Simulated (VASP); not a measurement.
# Y3Ni2 in VASP: single point with r2SCAN

Aim: the single point of Y3Ni2 with r2SCAN.

Program: VASP 6.6.1. These are calculated values, not measurements. Logs are shortened: lines on timing, memory, paths and dates and some standing lists are left out, and cuts for length are marked.

### 1 The cell of the first run

The typed cell holds 10 atoms: a = 7.837 Å, b = 7.837 Å, c = 3.912 Å, α = 90.00°, β = 90.00°, γ = 60.00°.

### 2 Single point, r2SCAN

File POSCAR:

```
Y3Ni2
1.0
    3.9185060000      6.7870520000      0.0000000000
   -3.9185060000      6.7870520000      0.0000000000
    0.0000000000      0.0000000000      3.9120380000
Ni Y
4 6
Direct
    0.0000000000      0.0000000000      0.0000000000
    0.0000000000      0.0000000000      0.5000000000
    0.3333000000      0.3334000000      0.2500000000
    0.6666000000      0.6667000000      0.7500000000
    0.3847000000      0.7068000000      0.2500000000
    0.2932000000      0.0915000000      0.7500000000
    0.9085000000      0.3847000000      0.2500000000
    0.6153000000      0.2932000000      0.7500000000
    0.7068000000      0.9085000000      0.2500000000
    0.0915000000      0.6153000000      0.7500000000
```

File INCAR.step1:

```
ALGO     = Normal         # electronic algorithm
EDIFF    = 1E-4           # SCF threshold, eV
ENCUT    = 520            # plane-wave cutoff, eV
GGA      = PE             # functional
ISMEAR   = 0              # smearing method
LASPH    = True           # aspherical terms in the spheres
LCHARG   = False          # write CHGCAR
LREAL    = False          # projectors in reciprocal space
LWAVE    = True           # write WAVECAR
NBANDS   = 64             # bands
NELM     = 60             # most SCF steps
PREC     = Accurate       # precision mode
SIGMA    = 0.0427         # smearing width, eV
```

File INCAR.step2:

```
ALGO     = Normal         # electronic algorithm
EDIFF    = 1E-6           # SCF threshold, eV
ENCUT    = 520            # plane-wave cutoff, eV
ISIF     = 2              # what is computed and relaxed
ISMEAR   = 0              # smearing method
ISTART   = 1            
LASPH    = True           # aspherical terms in the spheres
LCHARG   = False          # write CHGCAR
LMIXTAU  = True         
LREAL    = False          # projectors in reciprocal space
LWAVE    = False          # write WAVECAR
METAGGA  = R2SCAN         # meta-GGA
NBANDS   = 64             # bands
NELM     = 60             # most SCF steps
PREC     = Accurate       # precision mode
SIGMA    = 0.0427         # smearing width, eV
```

File KPOINTS:

```
k-points
0
Gamma
  3 3 5
```

Potentials or basis: VASP PAW PBE potentials, release 64 (Ni, Y_sv).

Command:

```bash
$ cat potpaw_PBE.64/Ni/POTCAR potpaw_PBE.64/Y_sv/POTCAR > POTCAR
$ cp INCAR.step1 INCAR
$ mpirun -np 1 vasp_std > vasp.out
$ cp INCAR.step2 INCAR
$ mpirun -np 1 vasp_std > vasp.out
```

OUTCAR:

```text
EDIFF = 1E-6
   ENCUT = 520
   ISIF = 2
   ISMEAR = 0
   ISTART = 1
   LASPH = True
   LREAL = False
   METAGGA = R2SCAN
   NELM = 60
   PREC = Accurate

 ion  position               nearest neighbor table
   1  0.000  0.000  0.000-   2 1.96   2 1.96   8 2.90   5 2.90  10 2.90   7 2.90   6 2.90   9 2.90

   2  0.000  0.000  0.500-   1 1.96   1 1.96   8 2.90   5 2.90  10 2.90   7 2.90   6 2.90   9 2.90

   3  0.333  0.333  0.250-  10 2.85  10 2.85   8 2.85   8 2.85   6 2.85   6 2.85   5 3.15   7 3.15
                             9 3.15
   4  0.667  0.667  0.750-   5 2.85   5 2.85   9 2.85   9 2.85   7 2.85   7 2.85   6 3.15   8 3.15
                            10 3.15
   5  0.385  0.707  0.250-   4 2.85   4 2.85   1 2.90   2 2.90   3 3.15   6 3.36   6 3.36  10 3.36
                            10 3.36   8 3.43   8 3.43   7 3.59   9 3.59
   6  0.293  0.092  0.750-   3 2.85   3 2.85   1 2.90   2 2.90   4 3.15   7 3.36   7 3.36   5 3.36
                             5 3.36   9 3.43   9 3.43  10 3.59   8 3.59
   7  0.908  0.385  0.250-   4 2.85   4 2.85   1 2.90   2 2.90   3 3.15   6 3.36   6 3.36   8 3.36
                             8 3.36  10 3.43  10 3.43   5 3.59   9 3.59
   8  0.615  0.293  0.750-   3 2.85   3 2.85   1 2.90   2 2.90   4 3.15   9 3.36   9 3.36   7 3.36
                             7 3.36   5 3.43   5 3.43  10 3.59   6 3.59
   9  0.707  0.908  0.250-   4 2.85   4 2.85   1 2.90   2 2.90   3 3.15  10 3.36  10 3.36   8 3.36
                             8 3.36   6 3.43   6 3.43   7 3.59   5 3.59
  10  0.092  0.615  0.750-   3 2.85   3 2.85   1 2.90   2 2.90   4 3.15   9 3.36   9 3.36   5 3.36
                             5 3.36   7 3.43   7 3.43   8 3.59   6 3.59

  LATTYP: Found a hexagonal cell.
 ALAT       =     7.8370124488
 C/A-ratio  =     0.4991746569

  Lattice vectors:

 A1 = (   3.9185060000,  -6.7870520000,   0.0000000000)
 A2 = (   3.9185060000,   6.7870520000,   0.0000000000)
 A3 = (   0.0000000000,   0.0000000000,   3.9120380000)

Analysis of symmetry for initial positions (statically):
=====================================================================
 Subroutine PRICEL returns:
 Original cell was already a primitive cell.

 Routine SETGRP: Setting up the symmetry group for a
 hexagonal supercell.

 Subroutine GETGRP returns: Found  2 space group operations
 (whereof  1 operations were pure point group operations)
 out of a pool of 24 trial point group operations.

The static configuration has the point symmetry C_1 .
[... 122 lines left out ...]
   LREAL  =      F    real-space projection
[... 7 lines left out ...]
   TEBEG  =    0.0;   TEEND  =   0.0 temperature during run
   PSTRESS=    0.0 pullay stress
   NELECT =     106.0000    total number of electrons
   NUPDOWN=      -1.0000    fix difference up-down
   EMIN   =  10.00;   EMAX   =-10.00  energy-range for DOS
   EFERMI =   0.00;   METHOD = LEGACY
   ISMEAR =     0;   SIGMA  =   0.04  broadening in eV -4-tet -1-fermi 0-gaus
   EFERMI_NEDOS =   21; number of points for ismear=-14 and -15
   IALGO  =     38    algorithm
   IMIX   =      4    mixing-type and parameters
     AMIX     =   0.40;   BMIX     =  1.00
     AMIX_MAG =   1.60;   BMIX_MAG =  1.00
  volume/ion in A,a.u.               =      20.81       140.42
  Fermi-wavevector in a.u.,A,eV,Ry     =   1.307470  2.470761 23.258872  1.709479
  Thomas-Fermi vector in A             =   2.438203
   LORBIT       =      0    0 simple, 1 ext, 2 COOP (PROOUT), +10 PAW based schemes
   METAGGA = R2SCAN    functional components
   LHFCALC =     F    Hartree Fock is set to
   AEXX    =    0.0000 exact exchange contribution
   IVDW    =     0    specifies the selected vdW correction
   LEPSILON=     F    determine dielectric tensor
   LRPA    =     F    only Hartree local field effects (RPA)
 non-spin polarized calculation
 Gauss-broadening in eV      SIGMA  =   0.04
  energy-cutoff  :      520.00
  volume of cell :      208.08
 maximum number of plane-waves:      5637
 NGX is ok and might be reduce to    60
   NGX = 29   NGY = 29   NGZ = 15

 number of electron     106.0000022 magnetization

 Free energy of the ion-electron system (eV)
  ---------------------------------------------------
  ext. energy  EPLUGINS =         0.00000000
  ---------------------------------------------------
  free energy    TOTEN  =      -170.20038326 eV

  energy without entropy =     -170.18532487  energy(sigma->0) =     -170.19285407

 E-fermi :   5.3162     XC(G=0): -11.5561

 val. band max:        5.2766691665   @ k =   0.3333   0.3333   0.2000
 cond. band min:       5.3270984236   @ k =   0.3333   0.3333   0.4000
 fundamental gap:      0.0504292571
 Fermi energy:         5.3162028682

 k-point     1 :       0.0000    0.0000    0.0000
  band No.  band energies     occupation
      1     -38.7716      2.00000
      2     -38.6862      2.00000
      3     -38.6860      2.00000
      4     -38.6759      2.00000
      5     -38.6757      2.00000
      6     -38.6280      2.00000
[... 994 lines left out ...]
     63       7.3603      0.00000
     64       7.3604      0.00000

------------------------ aborting loop because EDIFF is reached ----------------------------------------

  FORCE on cell =-STRESS in cart. coord.  units (eV):
  Direction    XX          YY          ZZ          XY          YZ          ZX
  --------------------------------------------------------------------------------------
  -------------------------------------------------------------------------------------
  Total        5.4381494      5.4368098     23.8952478      0.0010604      0.0000000      0.0000000
  in kB       41.8723142     41.8619999    183.9870970      0.0081645      0.0000000      0.0000000
  external PRESSURE =      89.2404704 kB  Pullay stress =       0.0000000 kB

 VOLUME and BASIS-vectors are now :
 -----------------------------------------------------------------------------
  energy-cutoff  :      520.00
  volume of cell :      208.08
      direct lattice vectors                 reciprocal lattice vectors
     3.918506000  6.787052000  0.000000000     0.127599651  0.073669688  0.000000000
    -3.918506000  6.787052000  0.000000000    -0.127599651  0.073669688  0.000000000
     0.000000000  0.000000000  3.912038000     0.000000000  0.000000000  0.255621239

 POSITION                                       TOTAL-FORCE (eV/Angst)
 -----------------------------------------------------------------------------------
      0.00000      0.00000      0.00000        -0.000190      0.000125     -0.000041
      0.00000      0.00000      1.95602        -0.000190      0.000125      0.000041
     -0.00039      4.52493      0.97801         0.000573     -0.000442      0.000000
     -0.00039      9.04918      2.93403         0.000503      0.000449      0.000000
     -1.26215      7.40807      0.97801        -0.171302      0.096960      0.000000
      0.79036      2.61098      2.93403        -0.169943     -0.099242      0.000000
      2.05251      8.77702      0.97801         0.001101     -0.196836      0.000000
      1.26215      6.16604      2.93403         0.171150     -0.097247      0.000000
     -0.79036     10.96313      0.97801         0.169980      0.099352      0.000000
     -2.05251      4.79709      2.93403        -0.001683      0.196757      0.000000
 -----------------------------------------------------------------------------------
    total drift:                               -0.000087      0.000007      0.000000

  FREE ENERGIE OF THE ION-ELECTRON SYSTEM (eV)
  ---------------------------------------------------
  free  energy   TOTEN  =      -170.2003832563 eV

  energy  without entropy=     -170.1853248749  energy(sigma->0) =     -170.19285407
```

OUTCAR.step1:

```text
EDIFF = 1E-4
   ENCUT = 520
   GGA = PE
   ISMEAR = 0
[... 1259 lines left out ...]
      2.05251      8.77702      0.97801        -0.003390     -0.120610      0.000000
      1.26215      6.16604      2.93403         0.103046     -0.063793      0.000000
     -0.79036     10.96313      0.97801         0.106443      0.057472      0.000000
     -2.05251      4.79709      2.93403         0.003316      0.120757      0.000000
 -----------------------------------------------------------------------------------
    total drift:                               -0.000069     -0.000108      0.000000

  FREE ENERGIE OF THE ION-ELECTRON SYSTEM (eV)
  ---------------------------------------------------
  free  energy   TOTEN  =       -61.4227768284 eV

  energy  without entropy=      -61.4065899991  energy(sigma->0) =      -61.41468341
```

OSZICAR.step1:

```text
N       E                     dE             d eps       ncg     rms          rms(c)
DAV:   1     0.105119204701E+04    0.10512E+04   -0.47171E+04  1920   0.180E+03
[... 16 lines left out ...]
DAV:  18    -0.614460199290E+02    0.22829E-02   -0.26054E-01  2848   0.369E+00    0.325E+00
DAV:  19    -0.614257166241E+02    0.20303E-01   -0.37130E-02  2944   0.125E+00    0.930E-01
DAV:  20    -0.614238798755E+02    0.18367E-02   -0.27588E-02  2608   0.102E+00    0.605E-01
DAV:  21    -0.614228958961E+02    0.98398E-03   -0.68980E-03  2368   0.506E-01    0.197E-01
DAV:  22    -0.614230963948E+02   -0.20050E-03   -0.33106E-03  2288   0.350E-01    0.293E-01
DAV:  23    -0.614227868225E+02    0.30957E-03   -0.10159E-03  2128   0.229E-01    0.714E-02
DAV:  24    -0.614227768284E+02    0.99940E-05   -0.63759E-05  1168   0.543E-02
   1 F= -.61422777E+02 E0= -.61414683E+02  d E =-.161868E-01
```

Run time: 20 min. Hardware: 1 thread of AMD EPYC 7R43 (Zen 3), shared host; peak memory 0.43 GiB.

Results:

| Property | Result |
| --- | --- |
| Free energy | -170.2004 eV |
| Pressure | 8.9 GPa |
| Largest force | 0.197 eV/Å |
| Band gap on the k mesh | zero (bands 53 and 54 overlap by 0.60 eV) |

Forces in eV/Å, atoms in the order of the input:
```
Ni   0.000  0.000  0.000
Ni   0.000  0.000  0.000
Ni   0.001  0.000  0.000
Ni   0.001  0.000  0.000
Y   -0.171  0.097  0.000
Y   -0.170 -0.099  0.000
Y    0.001 -0.197  0.000
Y    0.171 -0.097  0.000
Y    0.170  0.099  0.000
Y   -0.002  0.197  0.000
```

Caveat: the stress differs along the axes, from 4 to 18 GPa; the PAW data sets were made with another functional, which shifts forces and pressure a little. Spin polarisation is off, so any magnetic state and its effect on volume and gap are missing.

The gap in the log of VASP goes by the Fermi energy; the results here count the filled bands.